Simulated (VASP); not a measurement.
# NaBr2F (P4/nmm) in VASP: single point with PBE+D3(BJ)

Aim: the single point of NaBr2F with PBE+D3(BJ).

Program: VASP 6.6.1. These are calculated values, not measurements. Logs are shortened: lines on timing, memory, paths and dates and some standing lists are left out, and cuts for length are marked.

### Step 1. The cell of the first run

It takes space group P4/nmm (No. 129, tetragonal). Conventional cell: a = 5.055 Å, b = 5.055 Å, c = 7.396 Å, α = 90.00°, β = 90.00°, γ = 90.00°. Within 3.4 Å of Na (site symmetry -4m2) lie 4 F at 2.58 Å and 4 Br at 3.18 Å. Within 3.2 Å of Br (site symmetry 4mm) lie 1 Br at 2.35 Å and 1 F at 2.43 Å and 4 Na at 3.18 Å. Br (site symmetry 4mm) has 1 Br at 2.35 Å and 1 F at 2.62 Å within 3.1 Å. F (site symmetry 4mm) has 2 Br at 2.43 to 2.62 Å and 4 Na at 2.58 Å within 3.2 Å.

### Step 2. Single point, PBE+D3(BJ) (atoms displaced along a vibrational mode)

File INCAR:

```
  ALGO = Normal
  EDIFF = 1E-6
  ENCUT = 520
  GGA = PE
  ISIF = 2
  ISMEAR = 0
  IVDW = 12
  LASPH = T
  LCHARG = F
  LREAL = F
  LWAVE = F
  NBANDS = 38
  NELM = 100
  PREC = Accurate
  SIGMA = 0.02
```

File KPOINTS:

```
k-points
0
Gamma
  6 6 4
```

File POSCAR:

```
NaBr2F
1.0
   -3.5740743132     -3.5740743132      0.0000000000
   -3.5740743132      3.5740743132      0.0000000000
    0.0000000000      0.0000000000     -7.3959901729
Na Br F
2 4 2
Direct
    0.5000000000      0.5000000000      0.0000000000
    0.0000000000      0.0000000000      0.0000000000
    0.0000000000      0.5000000000      0.7400291103
    0.5000000000      0.0000000000      0.5777790299
    0.0000000000      0.5000000000      0.4222209701
    0.5000000000      0.0000000000      0.2599708897
    0.0000000000      0.5000000000      0.0681992608
    0.5000000000      0.0000000000     -0.0681992608
```

Potentials or basis: VASP PAW PBE potentials, release 64 (Na_pv, Br, F).

On the command line:

```sh
$ cat potpaw_PBE.64/Na_pv/POTCAR potpaw_PBE.64/Br/POTCAR potpaw_PBE.64/F/POTCAR > POTCAR
$ mpirun -np 1 vasp_std > vasp.out
```

OUTCAR:

```text
EDIFF = 1E-6
   ENCUT = 520
   GGA = PE
   ISIF = 2
   ISMEAR = 0
   IVDW = 12
   LASPH = T
   LREAL = F
   NELM = 100
   PREC = Accurate
 IVDW          = 12

 ion  position               nearest neighbor table
   1  0.500  0.500  0.000-
   2  0.000  0.000  0.000-
   3  0.000  0.500  0.740-   5 2.35
   4  0.500  0.000  0.578-   6 2.35
   5  0.000  0.500  0.422-   3 2.35
   6  0.500  0.000  0.260-   4 2.35
   7  0.000  0.500  0.068-
   8  0.500  0.000  0.932-

  LATTYP: Found a simple tetragonal cell.
 ALAT       =     5.0545043667
 C/A-ratio  =     1.4632473605

  Lattice vectors:

 A1 = (  -3.5740743132,  -3.5740743132,   0.0000000000)
 A2 = (  -3.5740743132,   3.5740743132,   0.0000000000)
 A3 = (   0.0000000000,   0.0000000000,  -7.3959901729)

Analysis of symmetry for initial positions (statically):
=====================================================================
 Subroutine PRICEL returns:
 Original cell was already a primitive cell.

 Routine SETGRP: Setting up the symmetry group for a
 simple tetragonal supercell.

 Subroutine GETGRP returns: Found 16 space group operations
 (whereof  8 operations were pure point group operations)
 out of a pool of 16 trial point group operations.

The static configuration has the point symmetry D_2d.
 The point group associated with its full space group is D_4h.

Analysis of symmetry for dynamics (positions and initial velocities):
=====================================================================
 Subroutine PRICEL returns:
 Original cell was already a primitive cell.

 Routine SETGRP: Setting up the symmetry group for a
 simple tetragonal supercell.

 Subroutine GETGRP returns: Found 16 space group operations
 (whereof  8 operations were pure point group operations)
 out of a pool of 16 trial point group operations.

The dynamic configuration has the point symmetry D_2d.
 The point group associated with its full space group is D_4h.

 Subroutine INISYM returns: Found 16 space group operations
 (whereof  8 operations are pure point group operations),
 and found     1 'primitive' translations

----------------------------------------------------------------------------------------

                                     Primitive cell

  volume of cell :     188.9529

  direct lattice vectors                    reciprocal lattice vectors
    -3.574074313 -3.574074313  0.000000000    -0.139896364 -0.139896364  0.000000000
    -3.574074313  3.574074313  0.000000000    -0.139896364  0.139896364  0.000000000
     0.000000000  0.000000000 -7.395990173     0.000000000  0.000000000 -0.135208400

  length of vectors
     5.054504367  5.054504367  7.395990173     0.197843335  0.197843335  0.135208400

  position of ions in fractional coordinates (direct lattice)
     0.500000000  0.500000000  0.000000000
     0.000000000  0.000000000  0.000000000
     0.000000000  0.500000000  0.740029110
     0.500000000  0.000000000  0.577779030
     0.000000000  0.500000000  0.422220970
     0.500000000  0.000000000  0.259970890
     0.000000000  0.500000000  0.068199261
     0.500000000  0.000000000  0.931800739

  ion indices of the primitive-cell ions
   primitive index   ion index
                 1           1
                 2           2
                 3           3
                 4           4
                 5           5
                 6           6
                 7           7
                 8           8

----------------------------------------------------------------------------------------

 KPOINTS: k-points

Automatic generation of k-mesh.
 Grid dimensions read from file:
 generate k-points for:    6    6    4

 Generating k-lattice:

  Cartesian coordinates                     Fractional coordinates (reciprocal lattice)
    -0.023316061 -0.023316061  0.000000000     0.166666667  0.000000000  0.000000000
    -0.023316061  0.023316061  0.000000000     0.000000000  0.166666667  0.000000000
     0.000000000  0.000000000 -0.033802100     0.000000000  0.000000000  0.250000000

  Length of vectors
     0.032973889  0.032973889  0.033802100

  Shift w.r.t. Gamma in fractional coordinates (k-lattice)
     0.000000000  0.000000000  0.000000000

 Subroutine IBZKPT returns following result:
 ===========================================

 Found     30 irreducible k-points:

 Following reciprocal coordinates:
            Coordinates               Weight
  0.000000  0.000000  0.000000      1.000000
  0.166667  0.000000  0.000000      4.000000
  0.333333  0.000000  0.000000      4.000000
  0.500000  0.000000  0.000000      2.000000
  0.166667  0.166667  0.000000      4.000000
  0.333333  0.166667  0.000000      8.000000
[... 16 lines left out ...]
  0.333333  0.000000  0.500000      4.000000
  0.500000  0.000000  0.500000      2.000000
 [... further k-points ...]
   k-points           NKPTS =     30   k-points in BZ     NKDIM =     30   number of bands    NBANDS=     38
   number of dos      NEDOS =    301   number of ions     NIONS =      8
   total plane-waves  NPLWV =  89600
   dimension x,y,z NGX =    40 NGY =   40 NGZ =   56
   dimension x,y,z NGXF=    80 NGYF=   80 NGZF=  112
   ions per type =               2   4   2
   NGX,Y,Z   is equivalent  to a cutoff of  13.16, 13.16, 12.59 a.u.
   NGXF,Y,Z  is equivalent  to a cutoff of  26.31, 26.31, 25.18 a.u.
 SYSTEM =  unknown system
   PREC   = accura    normal or accurate (medium, high low for compatibility)
   ISTART =      0    job   : 0-new  1-cont  2-samecut
   ICHARG =      2    charge: 1-file 2-atom 10-const
   ISPIN  =      1    spin polarized calculation?
   LNONCOLLINEAR =      F non collinear calculations
   LSORBIT =      F    spin-orbit coupling
   LASPH  =      T    aspherical Exc in radial PAW
   ENCUT  =  520.0 eV  38.22 Ry    6.18 a.u.   9.40  9.40 13.75*2*pi/ulx,y,z
   NELM   =    100;   NELMIN=  2; NELMDL= -5     # of ELM steps
   EDIFF  = 0.1E-05   stopping-criterion for ELM
   LREAL  =      F    real-space projection
   EDIFFG = 0.1E-04   stopping-criterion for IOM
   NSW    =      0    number of steps for IOM
   IBRION =     -1    ionic relax: 0-MD 1-quasi-New 2-CG
   NFREE  =      0    steps in history (QN), initial steepest desc. (CG)
   ISIF   =      2    stress and relaxation
   ISYM   =      2    0-nonsym 1-usesym 2-fastsym
   POTIM  = 0.5000    time-step for ionic-motion
   TEBEG  =    0.0;   TEEND  =   0.0 temperature during run
   PSTRESS=    0.0 pullay stress
   NELECT =      56.0000    total number of electrons
   NUPDOWN=      -1.0000    fix difference up-down
   EMIN   =  10.00;   EMAX   =-10.00  energy-range for DOS
   EFERMI =   0.00;   METHOD = LEGACY
   ISMEAR =     0;   SIGMA  =   0.02  broadening in eV -4-tet -1-fermi 0-gaus
   EFERMI_NEDOS =   21; number of points for ismear=-14 and -15
   IALGO  =     38    algorithm
   IMIX   =      4    mixing-type and parameters
     AMIX     =   0.40;   BMIX     =  1.00
     AMIX_MAG =   1.60;   BMIX_MAG =  1.00
  volume/ion in A,a.u.               =      23.62       159.39
  Fermi-wavevector in a.u.,A,eV,Ry     =   1.091490  2.062617 16.209301  1.191350
  Thomas-Fermi vector in A             =   2.227736
   LORBIT       =      0    0 simple, 1 ext, 2 COOP (PROOUT), +10 PAW based schemes
   GGA     = PE    functional components
   LHFCALC =     F    Hartree Fock is set to
   AEXX    =    0.0000 exact exchange contribution
   IVDW    =    12    specifies the selected vdW correction
   LEPSILON=     F    determine dielectric tensor
   LRPA    =     F    only Hartree local field effects (RPA)
 non-spin polarized calculation
 Gauss-broadening in eV      SIGMA  =   0.02
  energy-cutoff  :      520.00
  volume of cell :      188.95
 maximum number of plane-waves:      5132
 NGX is ok and might be reduce to    40
   NGX = 19   NGY = 19   NGZ = 27

 number of electron      56.0000012 magnetization

 Free energy of the ion-electron system (eV)
  ---------------------------------------------------
  ext. energy  EPLUGINS =         0.00000000
  ---------------------------------------------------
  free energy    TOTEN  =       -22.49077431 eV

  energy without entropy =      -22.49077431  energy(sigma->0) =      -22.49077431

 E-fermi :  -0.1004     XC(G=0):  -8.1513

 val. band max:       -0.2618271391   @ k =   0.0000   0.0000   0.5000
 cond. band min:       1.4807481791   @ k =   0.0000   0.0000   0.5000
 fundamental gap:      1.7425753182
 Fermi energy:        -0.1003595213

 k-point     1 :       0.0000    0.0000    0.0000
  band No.  band energies     occupation
      1     -22.4499      2.00000
      2     -22.4388      2.00000
      3     -22.4215      2.00000
      4     -22.4215      2.00000
      5     -22.3952      2.00000
      6     -22.3952      2.00000
[... 30 lines left out ...]
     37       9.0176      0.00000
     38       9.0176      0.00000

 k-point     2 :       0.1667    0.0000    0.0000
  band No.  band energies     occupation
      1     -22.4499      2.00000
      2     -22.4393      2.00000
      3     -22.4270      2.00000
      4     -22.4197      2.00000
      5     -22.4057      2.00000
      6     -22.3970      2.00000
[... 30 lines left out ...]
     37       8.6615      0.00000
     38       8.8766      0.00000

 k-point     3 :       0.3333    0.0000    0.0000
  band No.  band energies     occupation
      1     -22.4503      2.00000
      2     -22.4411      2.00000
      3     -22.4356      2.00000
      4     -22.4269      2.00000
      5     -22.4149      2.00000
      6     -22.4018      2.00000
[... 30 lines left out ...]
     37       8.7040      0.00000
     38       8.9195      0.00000

 k-point     4 :       0.5000    0.0000    0.0000
  band No.  band energies     occupation
      1     -22.4476      2.00000
      2     -22.4476      2.00000
      3     -22.4372      2.00000
      4     -22.4372      2.00000
      5     -22.4083      2.00000
      6     -22.4083      2.00000
[... 30 lines left out ...]
     37       8.7361      0.00000
     38       8.7361      0.00000
[... 703 lines left out ...]
      4     -22.4197      2.00000
      5     -22.4057      2.00000
      6     -22.3970      2.00000
[... 30 lines left out ...]
     37       9.0032      0.00000
     38       9.2628      0.00000

 k-point    23 :       0.3333    0.0000    0.5000
  band No.  band energies     occupation
      1     -22.4503      2.00000
      2     -22.4411      2.00000
      3     -22.4355      2.00000
      4     -22.4269      2.00000
      5     -22.4149      2.00000
      6     -22.4018      2.00000
[... 30 lines left out ...]
     37       9.1254      0.00000
     38       9.3491      0.00000

 k-point    24 :       0.5000    0.0000    0.5000
  band No.  band energies     occupation
      1     -22.4475      2.00000
      2     -22.4475      2.00000
      3     -22.4372      2.00000
      4     -22.4372      2.00000
      5     -22.4083      2.00000
      6     -22.4083      2.00000
[... 30 lines left out ...]
     37       9.2682      0.00000
     38       9.2686      0.00000

 [... further k-points ...]

------------------------ aborting loop because EDIFF is reached ----------------------------------------

 Edisp (eV)   -1.41607

 E8    (eV) :    -0.5756

  FORCE on cell =-STRESS in cart. coord.  units (eV):
  Direction    XX          YY          ZZ          XY          YZ          ZX
  --------------------------------------------------------------------------------------
  -------------------------------------------------------------------------------------
  Total      -1.90097    -1.90097     0.60579     0.00000     0.00000    -0.00000
  in kB     -16.11877   -16.11877     5.13664     0.00000     0.00000    -0.00000
  external pressure =       -9.03 kB  Pullay stress =        0.00 kB

 VOLUME and BASIS-vectors are now :
 -----------------------------------------------------------------------------
  energy-cutoff  :      520.00
  volume of cell :      188.95
      direct lattice vectors                 reciprocal lattice vectors
    -3.574074313 -3.574074313  0.000000000    -0.139896364 -0.139896364  0.000000000
    -3.574074313  3.574074313  0.000000000    -0.139896364  0.139896364  0.000000000
     0.000000000  0.000000000 -7.395990173     0.000000000  0.000000000 -0.135208400

 POSITION                                       TOTAL-FORCE (eV/Angst)
 -----------------------------------------------------------------------------------
     -3.57407      0.00000      0.00000        -0.000000     -0.000000      0.000000
      0.00000      0.00000      0.00000         0.000000      0.000000      0.000000
     -1.78704      1.78704     -5.47325        -0.000000     -0.000000      0.068513
     -1.78704     -1.78704     -4.27325        -0.000000     -0.000000     -0.101260
     -1.78704      1.78704     -3.12274         0.000000     -0.000000      0.101260
     -1.78704     -1.78704     -1.92274         0.000000      0.000000     -0.068513
     -1.78704      1.78704     -0.50440        -0.000000      0.000000      0.063974
     -1.78704     -1.78704     -6.89159         0.000000      0.000000     -0.063974
 -----------------------------------------------------------------------------------
    total drift:                               -0.000000      0.000000     -0.000000

  FREE ENERGIE OF THE ION-ELECTRON SYSTEM (eV)
  ---------------------------------------------------
  free  energy   TOTEN  =       -23.9068468158 eV

  energy  without entropy=      -23.9068468158  energy(sigma->0) =      -23.90684682
```

Wall time 3.8 min (1 thread of Intel Xeon Platinum 8259CL at 2.50GHz (Skylake/Cascade Lake), shared host); peak memory 0.39 GiB.

What came out:

| Item | Value |
| --- | --- |
| Free energy | -23.9068 eV |
| Pressure | -0.9 GPa |
| Largest force | 0.101 eV/Å |
| Band gap on the k mesh | 1.74 eV |
| Dispersion energy per atom | -0.177 eV |

Forces on the atoms (eV/Å):
```
Na   0.000  0.000  0.000
Na   0.000  0.000  0.000
Br   0.000  0.000  0.069
Br   0.000  0.000 -0.101
Br   0.000  0.000  0.101
Br   0.000  0.000 -0.069
F    0.000  0.000  0.064
F    0.000  0.000 -0.064
```

Caveat: the cell differs from its parent crystal (atoms displaced along a vibrational mode). A k mesh can miss the band edges.
